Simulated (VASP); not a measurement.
Method: PBE GGA, VASP's PBE PAW potentials (set 64) (plane waves; VASP).

A VASP calculation is set up with these files.

**POSCAR**
```
Ag(211) slab
1
    7.1836338100     0.0000000000     0.0000000000
    0.0000000000     2.9327064093     0.0000000000
    0.0000000000     0.0000000000    30.4495689870
Ag
18
Direct
  0.6696711862   0.2500000000   0.2669549425
  0.9992733890   0.7500000000   0.2913618433
  0.3291718328   0.2500000000   0.3169172180
  0.6606107421   0.7500000000   0.3473316783
  0.0021159000   0.2500000000   0.3747816828
  0.3341206265   0.7500000000   0.4024401833
  0.6691208754   0.2500000000   0.4300139125
  0.0022164469   0.7500000000   0.4583564669
  0.3344367956   0.2500000000   0.4863777159
  0.6655632044   0.7500000000   0.5136222841
  0.9977835531   0.2500000000   0.5416435331
  0.3308791246   0.7500000000   0.5699860875
  0.6658793735   0.2500000000   0.5975598167
  0.9978841000   0.7500000000   0.6252183172
  0.3393892579   0.2500000000   0.6526683217
  0.6708281672   0.7500000000   0.6830827820
  0.0007266110   0.2500000000   0.7086381567
  0.3303288138   0.7500000000   0.7330450575
```

**INCAR**
```
! general
SYSTEM  = Ag(211) slab
PREC    = Normal
ENCUT   = 400
LREAL   = Auto
LASPH   = .True.

! electronic loop
EDIFF   = 1E-6
NELM    = 100
NELMIN  = 4
ALGO    = Normal
LMAXMIX = 4

! smearing
ISMEAR  = 1
SIGMA   = 0.1

! functional
GGA     = PE

! output
LWAVE   = .False.
LCHARG  = .False.
LORBIT  = 11
LVHAR   = .True.

! other
LDIPOL  = .True.
IDIPOL  = 3
DIPOL   = 0.5 0.5 0.5
```

**KPOINTS**
```
Automatic mesh
0
Gamma
4 9 1
0 0 0
```

POTCAR, in this order: Ag (PBE.64 set). Program: vasp_std. Read from the step before: WAVECAR.

Output

### OUTCAR
```
 ion  position               nearest neighbor table
   1  0.670  0.250  0.267-   4 2.85   4 2.85   3 2.88   2 2.88   2 2.88
   2  0.999  0.750  0.291-   1 2.88   1 2.88   3 2.89   3 2.89   5 2.93   5 2.93   4 2.97
   3  0.329  0.250  0.317-   1 2.88   2 2.89   2 2.89   5 2.94   4 2.95   4 2.95   6 2.99   6 2.99
  LATTYP: Found a simple orthorhombic cell.
 ALAT       =     2.9327064093
 B/A-ratio  =     2.4494895866
 C/A-ratio  =    10.3827539267
 Subroutine PRICEL returns:
 Original cell was already a primitive cell.
 Subroutine GETGRP returns: Found  4 space group operations
The static configuration has the point symmetry S_2 .
 The point group associated with its full space group is C_2h.
The dynamic configuration has the point symmetry S_2 .
 Subroutine INISYM returns: Found  4 space group operations
 Subroutine IBZKPT returns following result:
 Found     15 irreducible k-points:

 Following reciprocal coordinates:
            Coordinates               Weight
  0.000000  0.000000  0.000000      1.000000
  0.250000  0.000000  0.000000      2.000000
  0.500000  0.000000  0.000000      1.000000
  0.000000  0.111111  0.000000      2.000000
  0.250000  0.111111  0.000000      4.000000
  0.500000  0.111111  0.000000      2.000000
  0.000000  0.222222  0.000000      2.000000
  0.250000  0.222222  0.000000      4.000000
  0.500000  0.222222  0.000000      2.000000
  0.000000  0.333333  0.000000      2.000000
  0.250000  0.333333  0.000000      4.000000
  0.500000  0.333333  0.000000      2.000000
  0.000000  0.444444  0.000000      2.000000
  0.250000  0.444444  0.000000      4.000000
  0.500000  0.444444  0.000000      2.000000
   k-points           NKPTS =     15   k-points in BZ     NKDIM =     15   number of bands    NBANDS=    118
   number of dos      NEDOS =    301   number of ions     NIONS =     18
   total plane-waves  NPLWV =  75600
   dimension x,y,z NGX =    36 NGY =   14 NGZ =  150
   dimension x,y,z NGXF=    72 NGYF=   28 NGZF=  300
   ions per type =              18
   PREC   = normal    normal or accurate (medium, high low for compatibility)
   ISTART =      1    job   : 0-new  1-cont  2-samecut
   ICHARG =      0    charge: 1-file 2-atom 10-const
   ISPIN  =      1    spin polarized calculation?
   LNONCOLLINEAR =      F non collinear calculations
   LSORBIT =      F    spin-orbit coupling
   INIWAV =      1    electr: 0-lowe 1-rand  2-diag
   ENCUT  =  400.0 eV  29.40 Ry    5.42 a.u.  11.71  4.78 49.66*2*pi/ulx,y,z
   NELM   =    100;   NELMIN=  4; NELMDL=  0     # of ELM steps
   EDIFF  = 0.1E-05   stopping-criterion for ELM
   LREAL  =      T    real-space projection
   NLSPLINE    = F    spline interpolate recip. space projectors
   LMAXMIX     =    4 max onsite mixed and CHGCAR
   VOSKOWN=      0    Vosko Wilk Nusair interpolation
   EDIFFG = 0.1E-04   stopping-criterion for IOM
   NSW    =      0    number of steps for IOM
   NBLOCK =      1;   KBLOCK =      1    inner block; outer block
   IBRION =     -1    ionic relax: 0-MD 1-quasi-New 2-CG
   NFREE  =      0    steps in history (QN), initial steepest desc. (CG)
   ISIF   =      2    stress and relaxation
   ISYM   =      2    0-nonsym 1-usesym 2-fastsym
   TEIN   =    0.0    initial temperature
   TEBEG  =    0.0;   TEEND  =   0.0 temperature during run
   SMASS  =  -3.00    Nose mass-parameter (am)
   PSTRESS=    0.0 pullay stress
   NELECT =     198.0000    total number of electrons
   EFERMI =   0.00;   METHOD = LEGACY
   ISMEAR =     1;   SIGMA  =   0.10  broadening in eV -4-tet -1-fermi 0-gaus
   IALGO  =     38    algorithm
   LDIAG  =      T    sub-space diagonalisation (order eigenvalues)
   IMIX   =      4    mixing-type and parameters
     AMIX     =   0.40;   BMIX     =  1.00
     AMIX_MAG =   1.60;   BMIX_MAG =  1.00
     AMIN     =   0.10
...
```

**OSZICAR**
```
       N       E                     dE             d eps       ncg     rms          rms(c)
DAV:   1    -0.467529443767E+02   -0.46753E+02   -0.46270E-04  4164   0.234E-01    0.367E-02
DAV:   2    -0.467529124495E+02    0.31927E-04   -0.14385E-03  4470   0.433E-01    0.395E-02
DAV:   3    -0.467528061461E+02    0.10630E-03   -0.29250E-04  4346   0.197E-01    0.410E-03
DAV:   4    -0.467528064921E+02   -0.34598E-06   -0.53774E-06  3184   0.160E-02
   1 F= -.46752806E+02 E0= -.46754180E+02  d E =0.412058E-02
```

File OUTCAR:
```
------------------------ aborting loop because EDIFF is reached ----------------------------------------
  FORCE on cell =-STRESS in cart. coord.  units (eV):
  Direction    XX          YY          ZZ          XY          YZ          ZX
  --------------------------------------------------------------------------------------
  Total       -2.1322845     -4.5411799     -1.2500567      0.0000000      0.0000000      0.1530054
  in kB       -5.3255174    -11.3418883     -3.1220968      0.0000000      0.0000000      0.3821407
  external PRESSURE =      -6.5965008 kB  Pullay stress =       0.0000000 kB
  volume of cell :      641.50
      direct lattice vectors                 reciprocal lattice vectors
     7.183633810  0.000000000  0.000000000     0.139205314  0.000000000  0.000000000
     0.000000000  2.932706409  0.000000000     0.000000000  0.340981967  0.000000000
     0.000000000  0.000000000 30.449568987     0.000000000  0.000000000  0.032841187
 POSITION                                       TOTAL-FORCE (eV/Angst)
 -----------------------------------------------------------------------------------
      4.81067      0.73318      8.12866        -0.013834      0.000000      0.014481
      7.17841      2.19953      8.87184         0.013777      0.000000      0.011152
      2.36465      0.73318      9.64999        -0.016052      0.000000     -0.005564
      4.74559      2.19953     10.57610         0.006407      0.000000      0.001637
      0.01520      0.73318     11.41194        -0.011115      0.000000     -0.010952
      2.40020      2.19953     12.25413         0.006528      0.000000      0.018452
      4.80672      0.73318     13.09374        -0.012910      0.000000      0.024757
      0.01592      2.19953     13.95676         0.007199      0.000000      0.009226
      2.40247      0.73318     14.80999        -0.006832      0.000000     -0.023447
      4.78116      2.19953     15.63958         0.006832      0.000000      0.023447
      7.16771      0.73318     16.49281        -0.007199      0.000000     -0.009226
      2.37691      2.19953     17.35583         0.012910      0.000000     -0.024757
      4.78343      0.73318     18.19544        -0.006528      0.000000     -0.018452
      7.16843      2.19953     19.03763         0.011115     -0.000000      0.010952
      2.43805      0.73318     19.87347        -0.006407      0.000000     -0.001637
      4.81898      2.19953     20.79958         0.016052      0.000000      0.005564
      0.00522      0.73318     21.57773        -0.013777      0.000000     -0.011152
      2.37296      2.19953     22.32091         0.013834      0.000000     -0.014481
 -----------------------------------------------------------------------------------
    total drift:                                0.000000      0.000000      0.000000
  FREE ENERGIE OF THE ION-ELECTRON SYSTEM (eV)
  ---------------------------------------------------
  free  energy   TOTEN  =       -46.7528064921 eV

  energy  without entropy=      -46.7569270704  energy(sigma->0) =      -46.75418002

 total charge

# of ion       s       p       d       tot
------------------------------------------
    1        0.428   0.167   9.203   9.798
    2        0.420   0.206   9.181   9.807
    3        0.408   0.230   9.168   9.806
    4        0.403   0.273   9.164   9.840
    5        0.405   0.263   9.162   9.830
    6        0.404   0.264   9.162   9.831
    7        0.405   0.271   9.159   9.835
    8        0.408   0.271   9.158   9.837
    9        0.411   0.270   9.155   9.837
   10        0.411   0.270   9.155   9.837
   11        0.408   0.271   9.158   9.837
   12        0.405   0.271   9.159   9.835
   13        0.404   0.264   9.162   9.831
   14        0.405   0.263   9.162   9.830
   15        0.403   0.273   9.164   9.840
   16        0.408   0.230   9.168   9.806
   17        0.420   0.206   9.181   9.807
   18        0.428   0.167   9.203   9.798
--------------------------------------------------
tot          7.384   4.430 165.023 176.838
```
(Selected blocks of OUTCAR.)

The cell is a thin slab with vacuum, built from Ag (fcc): (211) face.
